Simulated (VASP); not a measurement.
VASP runs on SrTiO₃ (cubic perovskite) share one base input (LDA (Ceperley-Alder, Perdew-Zunger), plane waves, VASP's LDA PAW potentials (set 64)) and change the settings named in each case.

File KPOINTS:
```
Automatic
0
G
  4 4 4
```

**POSCAR**
```
SrTiO3
1.0
  3.9050000000   0.0000000000   0.0000000000
  0.0000000000   3.9050000000   0.0000000000
  0.0000000000   0.0000000000   3.9050000000
Sr Ti O
1 1 3
Cart
  0.0000000000   0.0000000000   0.0000000000
  1.9525000000   1.9525000000   1.9525000000
  1.9525000000   0.0000000000   1.9525000000
  0.0000000000   1.9525000000   1.9525000000
  1.9525000000   1.9525000000   0.0000000000
```

INCAR:
```
ALGO  =  Normal
EDIFF  =  1E-7
ENCUT  =  700
ISIF  =  2
ISMEAR  =  0
LASPH  =  T
LCHARG  =  F
LMAXMIX  =  4
LREAL  =  F
LWAVE  =  F
NELM  =  100
PREC  =  Accurate
SIGMA  =  0.05
SYSTEM  =  SrTiO3
```

POTCAR, in this order: Sr_sv Ti_sv O (LDA.64 set). Program: vasp_std.

```json
[
 {"change": "base run", "P (GPa)": "-6.50", "electronic steps": "17"},
 {"change": "LOPTICS = .TRUE., NBANDS = 21, NEDOS = 601", "P (GPa)": "-6.49", "electronic steps": "16"},
 {"change": "LOPTICS = .TRUE., NBANDS = 22, NEDOS = 601", "P (GPa)": "-6.50", "electronic steps": "15"},
 {"change": "LOPTICS = .TRUE., NBANDS = 24, NEDOS = 601", "P (GPa)": "-6.50", "electronic steps": "17"},
 {"change": "LOPTICS = .TRUE., NBANDS = 28, NEDOS = 601", "P (GPa)": "-6.50", "electronic steps": "17"},
 {"change": "LOPTICS = .TRUE., NBANDS = 36, NEDOS = 601", "P (GPa)": "-6.50", "electronic steps": "16"},
 {"change": "LOPTICS = .TRUE., NBANDS = 52, NEDOS = 601", "P (GPa)": "-6.48", "electronic steps": "15"},
 {"change": "LOPTICS = .TRUE., NBANDS = 84, NEDOS = 601", "P (GPa)": "-6.50", "electronic steps": "15"},
 {"change": "LOPTICS = .TRUE., NBANDS = 148, NEDOS = 601", "P (GPa)": "-6.49", "electronic steps": "15"}
]
```

The compound is SrTiO3 in the cubic perovskite structure, the ideal cubic form; the compound is cubic at room temperature and turns tetragonal only at low temperature. The cell was not relaxed at this level. Added empty bands don't enter the ground-state pressure, so its small changes in the last digit are numerical scatter.
